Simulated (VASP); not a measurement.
# TlNiF3 (Pm-3m) in VASP: a series of runs

One crystal, TlNiF3, is run at these levels: LDA; tasks: single point, relaxation of cell and atoms.

All numbers are computed with VASP 6.6.1; they aren't measurements. Logs are shortened: lines on timing, memory, paths and dates and some standing lists are left out, and cuts for length are marked.

## Step 1: Starting point

Symmetry: Pm-3m, No. 221, cubic system. Conventional cell: a = 3.958 Å, b = 3.958 Å, c = 3.958 Å, α = 90.00°, β = 90.00°, γ = 90.00°. Around Tl (site symmetry m-3m) lie 12 F at 2.80 Å. Ni (site symmetry m-3m) is surrounded by 6 F at 1.98 Å. Around F (site symmetry 4/mmm) lie 2 Ni at 1.98 Å.

The cell was built by a generator and needn't be a form met in nature.

## Step 2: Single point, LDA

Contents of INCAR:

```
SYSTEM = TlNiF3
ALGO = Normal
EDIFF = 1E-6
ENCUT = 520
GGA = CA
ISIF = 2
ISMEAR = -1
LASPH = .TRUE.
LCHARG = .FALSE.
LREAL = .FALSE.
LWAVE = .FALSE.
NBANDS = 30
NELM = 80
PREC = Accurate
SIGMA = 0.02
```

Contents of KPOINTS:

```
k-points
0
G
  6 6 6
  0 0 0
```

Contents of POSCAR:

```
TlNiF3
1.0
    3.9579131641      0.0000000000      0.0000000000
    0.0000000000      3.9579131641      0.0000000000
    0.0000000000      0.0000000000      3.9579131641
Tl Ni F
1 1 3
Direct
    0.0000000000      0.0000000000      0.0000000000
    0.5000000000      0.5000000000      0.5000000000
    0.5000000000      0.5000000000      0.0000000000
    0.5000000000      0.0000000000      0.5000000000
    0.0000000000      0.5000000000      0.5000000000
```

Potentials or basis: VASP PAW LDA potentials, release 64 (Tl_d, Ni, F).

Launch:

```console
> cat potpaw_LDA.64/Tl_d/POTCAR potpaw_LDA.64/Ni/POTCAR potpaw_LDA.64/F/POTCAR > POTCAR
> mpirun -np 1 vasp_std > vasp.out
```

OUTCAR:

```text
SYSTEM = TlNiF3
   EDIFF = 1E-6
   ENCUT = 520
   GGA = CA
   ISIF = 2
   ISMEAR = -1
   LASPH = .TRUE.
   LREAL = .FALSE.
   NELM = 80
   PREC = Accurate

 ion  position               nearest neighbor table
   1  0.000  0.000  0.000-   3 2.80   4 2.80   5 2.80   4 2.80   5 2.80   3 2.80   5 2.80   5 2.80
                             3 2.80   4 2.80   4 2.80   3 2.80   2 3.43   2 3.43   2 3.43   2 3.43
   2  0.500  0.500  0.500-   3 1.98   4 1.98   5 1.98   3 1.98   4 1.98   5 1.98   1 3.43   1 3.43
                             1 3.43   1 3.43   1 3.43   1 3.43   1 3.43   1 3.43
   3  0.500  0.500  0.000-   2 1.98   2 1.98   1 2.80   1 2.80   1 2.80   1 2.80
   4  0.500  0.000  0.500-   2 1.98   2 1.98   1 2.80   1 2.80   1 2.80   1 2.80
   5  0.000  0.500  0.500-   2 1.98   2 1.98   1 2.80   1 2.80   1 2.80   1 2.80

  LATTYP: Found a simple cubic cell.
 ALAT       =     3.9579131641

  Lattice vectors:

 A1 = (   3.9579131641,   0.0000000000,   0.0000000000)
 A2 = (   0.0000000000,   3.9579131641,   0.0000000000)
 A3 = (   0.0000000000,   0.0000000000,   3.9579131641)

Analysis of symmetry for initial positions (statically):
=====================================================================
 Subroutine PRICEL returns:
 Original cell was already a primitive cell.

 Routine SETGRP: Setting up the symmetry group for a
 simple cubic supercell.

 Subroutine GETGRP returns: Found 48 space group operations
 (whereof 48 operations were pure point group operations)
 out of a pool of 48 trial point group operations.

The static configuration has the point symmetry O_h .

Analysis of symmetry for dynamics (positions and initial velocities):
=====================================================================
 Subroutine PRICEL returns:
 Original cell was already a primitive cell.

 Routine SETGRP: Setting up the symmetry group for a
 simple cubic supercell.

 Subroutine GETGRP returns: Found 48 space group operations
 (whereof 48 operations were pure point group operations)
 out of a pool of 48 trial point group operations.

The dynamic configuration has the point symmetry O_h .

 Subroutine INISYM returns: Found 48 space group operations
 (whereof 48 operations are pure point group operations),
 and found     1 'primitive' translations

----------------------------------------------------------------------------------------

                                     Primitive cell

  volume of cell :      62.0010

  direct lattice vectors                    reciprocal lattice vectors
[... 92 lines left out ...]
   IBRION =     -1    ionic relax: 0-MD 1-quasi-New 2-CG
   NFREE  =      0    steps in history (QN), initial steepest desc. (CG)
   ISIF   =      2    stress and relaxation
   ISYM   =      2    0-nonsym 1-usesym 2-fastsym
   POTIM  = 0.5000    time-step for ionic-motion
   TEBEG  =    0.0;   TEEND  =   0.0 temperature during run
   PSTRESS=    0.0 pullay stress
   NELECT =      44.0000    total number of electrons
   NUPDOWN=      -1.0000    fix difference up-down
   EMIN   =  10.00;   EMAX   =-10.00  energy-range for DOS
   EFERMI =   0.00;   METHOD = LEGACY
   ISMEAR =    -1;   SIGMA  =   0.02  broadening in eV -4-tet -1-fermi 0-gaus
   EFERMI_NEDOS =   21; number of points for ismear=-14 and -15
   IALGO  =     38    algorithm
   IMIX   =      4    mixing-type and parameters
     AMIX     =   0.40;   BMIX     =  1.00
     AMIX_MAG =   1.60;   BMIX_MAG =  1.00
  volume/ion in A,a.u.               =      12.40        83.68
  Fermi-wavevector in a.u.,A,eV,Ry     =   1.460246  2.759465 29.011967  2.132319
  Thomas-Fermi vector in A             =   2.576718
   LORBIT       =      0    0 simple, 1 ext, 2 COOP (PROOUT), +10 PAW based schemes
   GGA     = CA    functional components
   LHFCALC =     F    Hartree Fock is set to
   AEXX    =    0.0000 exact exchange contribution
   IVDW    =     0    specifies the selected vdW correction
   LEPSILON=     F    determine dielectric tensor
   LRPA    =     F    only Hartree local field effects (RPA)
 non-spin polarized calculation
  energy-cutoff  :      520.00
  volume of cell :       62.00
 maximum number of plane-waves:      1743
 NGX is ok and might be reduce to    30
   NGX = 15   NGY = 15   NGZ = 15

 number of electron      43.9999957 magnetization

 Free energy of the ion-electron system (eV)
  ---------------------------------------------------
  ext. energy  EPLUGINS =         0.00000000
  ---------------------------------------------------
  free energy    TOTEN  =       -24.51198225 eV

  energy without entropy =      -24.50888022  energy(sigma->0) =      -24.51043123

 E-fermi :   4.4630     XC(G=0): -11.6880

 val. band max:        4.4196102661   @ k =   0.3333   0.0000   0.0000
 cond. band min:       4.4649519325   @ k =   0.5000   0.5000   0.1667
 fundamental gap:      0.0453416664
 Fermi energy:         4.4630332805

 k-point     1 :       0.0000    0.0000    0.0000
  band No.  band energies     occupation
      1     -19.0177      2.00000
      2     -18.2047      2.00000
      3     -18.2047      2.00000
      4      -5.0849      2.00000
      5      -5.0849      2.00000
      6      -4.9623      2.00000
[... 649 lines left out ...]
     29      13.8509      0.00000
     30      14.9877      0.00000

------------------------ aborting loop because EDIFF is reached ----------------------------------------

  FORCE on cell =-STRESS in cart. coord.  units (eV):
  Direction    XX          YY          ZZ          XY          YZ          ZX
  --------------------------------------------------------------------------------------
  -------------------------------------------------------------------------------------
  Total       -0.0281904     -0.0281904     -0.0281904      0.0000000      0.0000000     -0.0000000
  in kB       -0.7284725     -0.7284725     -0.7284725      0.0000000      0.0000000     -0.0000000
  external PRESSURE =      -0.7284725 kB  Pullay stress =       0.0000000 kB

 VOLUME and BASIS-vectors are now :
 -----------------------------------------------------------------------------
  energy-cutoff  :      520.00
  volume of cell :       62.00
      direct lattice vectors                 reciprocal lattice vectors
     3.957913164  0.000000000  0.000000000     0.252658398  0.000000000  0.000000000
     0.000000000  3.957913164  0.000000000     0.000000000  0.252658398  0.000000000
     0.000000000  0.000000000  3.957913164     0.000000000  0.000000000  0.252658398

 POSITION                                       TOTAL-FORCE (eV/Angst)
 -----------------------------------------------------------------------------------
      0.00000      0.00000      0.00000         0.000000      0.000000      0.000000
      1.97896      1.97896      1.97896         0.000000      0.000000      0.000000
      1.97896      1.97896      0.00000         0.000000      0.000000      0.000000
      1.97896      0.00000      1.97896         0.000000      0.000000      0.000000
      0.00000      1.97896      1.97896         0.000000      0.000000      0.000000
 -----------------------------------------------------------------------------------
    total drift:                                0.000000      0.000000     -0.000000

  FREE ENERGIE OF THE ION-ELECTRON SYSTEM (eV)
  ---------------------------------------------------
  free  energy   TOTEN  =       -24.5119822496 eV

  energy  without entropy=      -24.5088802185  energy(sigma->0) =      -24.51043123
```

OSZICAR:

```text
N       E                     dE             d eps       ncg     rms          rms(c)
DAV:   1     0.405660663885E+03    0.40566E+03   -0.23303E+04  1216   0.164E+03
DAV:   2     0.841145687034E+01   -0.39725E+03   -0.37386E+03  1274   0.413E+02
DAV:   3    -0.269594452568E+02   -0.35371E+02   -0.34783E+02  1404   0.129E+02
DAV:   4    -0.275557635032E+02   -0.59632E+00   -0.59583E+00  1284   0.175E+01
DAV:   5    -0.275663911581E+02   -0.10628E-01   -0.10627E-01  1450   0.246E+00    0.144E+01
DAV:   6    -0.254293603604E+02    0.21370E+01   -0.21828E+01  1552   0.489E+01    0.167E+01
DAV:   7    -0.247213898268E+02    0.70797E+00   -0.15698E+01  1582   0.522E+01    0.598E+00
DAV:   8    -0.245455477167E+02    0.17584E+00   -0.67139E-01  1612   0.921E+00    0.327E+00
DAV:   9    -0.245184702523E+02    0.27077E-01   -0.13835E-01  1650   0.605E+00    0.782E-01
DAV:  10    -0.245121429023E+02    0.63273E-02   -0.51053E-02  1648   0.357E+00    0.179E-01
DAV:  11    -0.245119735932E+02    0.16931E-03   -0.22614E-03  1578   0.599E-01    0.519E-02
DAV:  12    -0.245119929925E+02   -0.19399E-04   -0.29375E-04  1326   0.116E-01    0.203E-02
DAV:  13    -0.245119869545E+02    0.60381E-05   -0.66312E-05  1466   0.735E-02    0.185E-02
DAV:  14    -0.245119822979E+02    0.46566E-05   -0.20313E-05  1618   0.653E-02    0.367E-03
DAV:  15    -0.245119822496E+02    0.48349E-07   -0.22226E-06   962   0.110E-02
   1 F= -.24511982E+02 E0= -.24510431E+02  d E =-.310203E-02
```

Wall time 18 s (1 thread of Intel Xeon 6975P-C (Granite Rapids), shared host); peak memory 0.17 GiB.

What came out:

- Free energy: -24.5120 eV
- Pressure: -0.1 GPa
- Band gap on the k mesh: none (metal or under the smearing width)

Caveat: the run has no spin polarisation; semilocal functionals often make such compounds metallic where correlation or magnetic order opens a gap, which also shifts bond lengths.

## Step 3: Relaxation of cell and atoms, LDA

This run uses another cell than the first one, of 15.65 Å³/atom, 1.262 times its volume.

Contents of INCAR:

```
PREC     = Accurate       # precision mode
ENCUT    = 600            # plane-wave cutoff, eV
EDIFF    = 1E-6           # SCF threshold, eV
ISMEAR   = -1             # smearing method
SIGMA    = 0.02           # smearing width, eV
LREAL    = False          # projectors in reciprocal space
LASPH    = True           # aspherical terms in the spheres
NELM     = 100            # most SCF steps
ALGO     = Normal         # electronic algorithm
ISIF     = 3              # what is computed and relaxed
LWAVE    = False          # write WAVECAR
LCHARG   = False          # write CHGCAR
GGA      = CA             # functional
IBRION   = 2              # ionic algorithm
NSW      = 100            # ionic steps
EDIFFG   = -0.01          # ionic threshold
```

Contents of KPOINTS:

```
Automatic mesh
0
Gamma
  6 6 6
```

Changes to POSCAR since step 2:

```diff
@@ -2,5 +2,5 @@
 1.0
-    3.9579131641      0.0000000000      0.0000000000
-    0.0000000000      3.9579131641      0.0000000000
-    0.0000000000      0.0000000000      3.9579131641
+    4.2768000000      0.0000000000      0.0000000000
+    0.0000000000      4.2768000000      0.0000000000
+    0.0000000000      0.0000000000      4.2768000000
 Tl Ni F
```

Potentials or basis: VASP PAW LDA potentials, release 64 (Tl_d, Ni, F).

Launch:

```console
> cat potpaw_LDA.64/Tl_d/POTCAR potpaw_LDA.64/Ni/POTCAR potpaw_LDA.64/F/POTCAR > POTCAR
> mpirun -np 1 vasp_std > vasp.out
```

It took 53 s on 1 thread of Intel Xeon 6975P-C (Granite Rapids), shared host; peak memory 0.22 GiB.

The run converged. Its results:

```
Free energy                            : -24.5611 eV
Relaxed volume                         : 12.38 Å³/atom
Relaxed cell                           : a = 3.956 Å, b = 3.956 Å, c = 3.956 Å, α = 90.00°, β = 90.00°, γ = 90.00°
Space group after relaxing (to 0.05 Å) : Pm-3m (No. 221)
Energy gained by relaxing              : 195.3 meV/atom
Ionic steps                            : 3
Pressure after relaxing                : 0.0 GPa
Band gap on the k mesh                 : none (metal or under the smearing width)
```

Step by step:
```csv
step,energy change (eV),largest force (eV/Å),pressure (GPa),volume (Å³)
1,0.0000,0.0000,-15.11,78.23
2,-0.9730,0.0000,-1.44,62.68
3,-0.9766,0.0000,-0.02,61.91
```

Final structure:
```
Tl Ni F
1.0
     3.95596    0.00000    0.00000
     0.00000    3.95596    0.00000
     0.00000    0.00000    3.95596
Tl Ni F
1 1 3
Cartesian
  0.0000 0.0000 0.0000
  1.9780 1.9780 1.9780
  1.9780 1.9780 0.0000
  1.9780 0.0000 1.9780
  0.0000 1.9780 1.9780
```

Levels at points of the mesh, in eV from the Fermi level:
```tsv
k point	band 20	band 21	band 22	band 23	band 24	band 25
(0.00, 0.00, 0.00)	-1.21	-1.21	-0.89	-0.89	6.31	8.03
(0.50, 0.00, 0.00)	-0.88	-0.63	-0.63	0.04	3.10	7.56
(0.50, 0.50, 0.00)	-0.62	-0.48	-0.19	1.26	4.58	4.58
(0.50, 0.50, 0.50)	-0.38	-0.38	1.26	1.26	6.23	6.23
```

Caveat: the volume moved by over 15 % at a fixed basis, so the end points are rough; the run has no spin polarisation; semilocal functionals often make such compounds metallic where correlation or magnetic order opens a gap, which also shifts bond lengths. With open d or f shells a metallic result of LDA can be an artefact of self-interaction; +U or a hybrid may open a gap.
